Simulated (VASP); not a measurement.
# RbAsO3 (Pm-3m) in VASP: notebook, part 2 of 2

VASP 6.6.1. Earlier steps stand in the parts before.

## Step 3: Relaxation of cell and atoms, PBEsol+D3(BJ)

This run uses another cell than the first one, of 13.68 Å³/atom.

INCAR

```
ALGO = Normal
EDIFF = 1E-7
EDIFFG = -0.01
ENCUT = 600
GGA = PS
GGA_COMPAT = False
IBRION = 2
ISIF = 3
ISMEAR = -1
IVDW = 12
LASPH = True
LCHARG = False
LREAL = False
LWAVE = False
NELM = 120
NELMIN = 4
NSW = 60
PREC = Accurate
SIGMA = 0.01
```

KPOINTS

```
k-points
0
Gamma
  3 3 3
```

POSCAR

```
RbAsO3
1.0
    4.0900000000      0.0000000000      0.0000000000
    0.0000000000      4.0900000000      0.0000000000
    0.0000000000      0.0000000000      4.0900000000
Rb As O
1 1 3
Direct
    0.0000000000      0.0000000000      0.0000000000
    0.5000000000      0.5000000000      0.5000000000
    0.5000000000      0.5000000000      0.0000000000
    0.0000000000      0.5000000000      0.5000000000
    0.5000000000      0.0000000000      0.5000000000
```

Potentials or basis: VASP PAW PBE potentials, release 64 (Rb_sv, As, O).

Started as:

```bash
$ cat potpaw_PBE.64/Rb_sv/POTCAR potpaw_PBE.64/As/POTCAR potpaw_PBE.64/O/POTCAR > POTCAR
$ mpirun -np 1 vasp_std > vasp.out
```

OUTCAR:

```text
EDIFF = 1E-7
   EDIFFG = -0.01
   ENCUT = 600
   GGA = PS
   IBRION = 2
   ISIF = 3
   ISMEAR = -1
   IVDW = 12
   LASPH = True
   LREAL = False
   NELM = 120
   NELMIN = 4
   NSW = 60
   PREC = Accurate
 IVDW          = 12

 ion  position               nearest neighbor table
   1  0.000  0.000  0.000-   3 2.89   4 2.89   5 2.89   4 2.89   5 2.89   3 2.89   4 2.89   4 2.89
                             3 2.89   5 2.89   5 2.89   3 2.89   2 3.54   2 3.54   2 3.54   2 3.54
   2  0.500  0.500  0.500-   3 2.04   4 2.04   5 2.04   3 2.04   5 2.04   4 2.04   1 3.54   1 3.54
                             1 3.54   1 3.54   1 3.54   1 3.54   1 3.54   1 3.54
   3  0.500  0.500  0.000-   2 2.04   2 2.04   1 2.89   1 2.89   1 2.89   1 2.89
   4  0.000  0.500  0.500-   2 2.04   2 2.04   1 2.89   1 2.89   1 2.89   1 2.89
   5  0.500  0.000  0.500-   2 2.04   2 2.04   1 2.89   1 2.89   1 2.89   1 2.89

  LATTYP: Found a simple cubic cell.
 ALAT       =     4.0900000000

  Lattice vectors:

 A1 = (   4.0900000000,   0.0000000000,   0.0000000000)
 A2 = (   0.0000000000,   4.0900000000,   0.0000000000)
 A3 = (   0.0000000000,   0.0000000000,   4.0900000000)

Analysis of symmetry for initial positions (statically):
=====================================================================
 Subroutine PRICEL returns:
 Original cell was already a primitive cell.

 Routine SETGRP: Setting up the symmetry group for a
 simple cubic supercell.

 Subroutine GETGRP returns: Found 48 space group operations
 (whereof 48 operations were pure point group operations)
 out of a pool of 48 trial point group operations.

The static configuration has the point symmetry O_h .

Analysis of symmetry for dynamics (positions and initial velocities):
=====================================================================
 Subroutine PRICEL returns:
 Original cell was already a primitive cell.

 Routine SETGRP: Setting up the symmetry group for a
 simple cubic supercell.

[... 170 lines left out ...]
 -----------------------------------------------------------------------------------
    total drift:                                0.000000      0.000000      0.000000

  FREE ENERGIE OF THE ION-ELECTRON SYSTEM (eV)
  ---------------------------------------------------
  free  energy   TOTEN  =       -27.3834429159 eV

  energy  without entropy=      -27.3763790771  energy(sigma->0) =      -27.37991100

--------------------------------------- Ionic step        2  -------------------------------------------

 number of electron      31.9999998 magnetization

 Free energy of the ion-electron system (eV)
  ---------------------------------------------------
  ext. energy  EPLUGINS =         0.00000000
  ---------------------------------------------------
  free energy    TOTEN  =       -27.08113164 eV

  energy without entropy =      -27.07878791  energy(sigma->0) =      -27.07995978

 E-fermi :   3.1051     XC(G=0): -11.7092

 val. band max:        3.0852905023   @ k =   0.3333   0.3333   0.3333
 cond. band min:       4.0018382458   @ k =   0.3333   0.0000   0.0000
 fundamental gap:      0.9165477435
 Fermi energy:         3.1050942240

 k-point     1 :       0.0000    0.0000    0.0000
  band No.  band energies     occupation
      1     -19.9410      2.00000
      2     -16.2905      2.00000
      3     -13.0579      2.00000
      4     -13.0579      2.00000
      5      -5.2158      2.00000
      6      -5.2158      2.00000
[... 81 lines left out ...]
     19      10.0261      0.00000
     20      11.6070      0.00000

------------------------ aborting loop because EDIFF is reached ----------------------------------------

 Edisp (eV)   -1.17185

 E8    (eV) :    -0.7722

  FORCE on cell =-STRESS in cart. coord.  units (eV):
  Direction    XX          YY          ZZ          XY          YZ          ZX
  --------------------------------------------------------------------------------------
  -------------------------------------------------------------------------------------
  Total      -0.01627    -0.01627    -0.01627     0.00000     0.00000    -0.00000
  in kB      -0.46775    -0.46775    -0.46775     0.00000     0.00000    -0.00000
  external pressure =       -0.47 kB  Pullay stress =        0.00 kB

 VOLUME and BASIS-vectors are now :
 -----------------------------------------------------------------------------
  energy-cutoff  :      600.00
  volume of cell :       55.74
      direct lattice vectors                 reciprocal lattice vectors
     3.819909403 -0.000000000 -0.000000000     0.261786313  0.000000000 -0.000000000
    -0.000000000  3.819909403  0.000000000     0.000000000  0.261786313  0.000000000
     0.000000000 -0.000000000  3.819909403     0.000000000  0.000000000  0.261786313

 POSITION                                       TOTAL-FORCE (eV/Angst)
 -----------------------------------------------------------------------------------
      0.00000      0.00000      0.00000         0.000000      0.000000      0.000000
      1.90995      1.90995      1.90995         0.000000      0.000000      0.000000
      1.90995      1.90995     -0.00000         0.000000      0.000000      0.000000
     -0.00000      1.90995      1.90995        -0.000000      0.000000      0.000000
      1.90995     -0.00000      1.90995         0.000000     -0.000000      0.000000
 -----------------------------------------------------------------------------------
    total drift:                                0.000000      0.000000      0.000000

  FREE ENERGIE OF THE ION-ELECTRON SYSTEM (eV)
  ---------------------------------------------------
  free  energy   TOTEN  =       -28.2529832978 eV

  energy  without entropy=      -28.2506395656  energy(sigma->0) =      -28.25181143

 reached required accuracy - stopping structural energy minimisation
```

CONTCAR:

```text
RbAsO3
   1.00000000000000
     3.8199094027370344   -0.0000000000000000   -0.0000000000000000
    -0.0000000000000000    3.8199094027370344    0.0000000000000000
     0.0000000000000000   -0.0000000000000000    3.8199094027370344
  Rb              As              O
     1     1     3
Direct
     0.0000000000000000    0.0000000000000000    0.0000000000000000
     0.5000000000000000    0.5000000000000000    0.5000000000000000
     0.5000000000000000    0.5000000000000000    0.0000000000000000
     0.0000000000000000    0.5000000000000000    0.5000000000000000
     0.5000000000000000    0.0000000000000000    0.5000000000000000

  0.00000000E+00  0.00000000E+00  0.00000000E+00
  0.00000000E+00  0.00000000E+00  0.00000000E+00
  0.00000000E+00  0.00000000E+00  0.00000000E+00
  0.00000000E+00  0.00000000E+00  0.00000000E+00
  0.00000000E+00  0.00000000E+00  0.00000000E+00
```

Wall time 43 s (1 thread of Intel Xeon 8481C, shared host); peak memory 0.22 GiB.

Results:

- Free energy: -28.2530 eV
- Relaxed volume: 11.15 Å³/atom
- Relaxed cell: a = 3.820 Å, b = 3.820 Å, c = 3.820 Å, α = 90.00°, β = 90.00°, γ = 90.00°
- Space group after relaxing (to 0.1 Å): Pm-3m (No. 221)
- Energy gained by relaxing: 173.9 meV/atom
- Ionic steps: 2
- Pressure after relaxing: 0.0 GPa
- Band gap on the k mesh: zero (bands 16 and 17 overlap by 0.14 eV)
- Dispersion energy per atom: -0.234 eV

The path:
| step | energy change (eV) | largest force (eV/Å) | pressure (GPa) | volume (Å³) |
| --- | --- | --- | --- | --- |
| 1 | 0.0000 | 0.0000 | -16.03 | 68.42 |
| 2 | -0.8695 | 0.0000 | -0.05 | 55.74 |

Final structure:
```
Rb As O
1.0
     3.81991    0.00000    0.00000
     0.00000    3.81991    0.00000
     0.00000    0.00000    3.81991
Rb As O
1 1 3
Cartesian
  0.0000 0.0000 0.0000
  1.9100 1.9100 1.9100
  1.9100 1.9100 0.0000
  0.0000 1.9100 1.9100
  1.9100 0.0000 1.9100
```

Levels at points of the mesh, in eV from the Fermi level:
```tsv
k point	band 14	band 15	band 16	band 17	band 18	band 19
(0.00, 0.00, 0.00)	-0.91	-0.16	-0.16	-0.16	8.42	8.42
```

Caveat: the k points lie up to 0.55 Å⁻¹ apart in the final cell; the volume moved by over 15 % at a fixed basis, so the end points are rough; the PAW data sets were made with another functional, which shifts forces and pressure a little.

The gap in the log of VASP goes by the Fermi energy; the results here count the filled bands.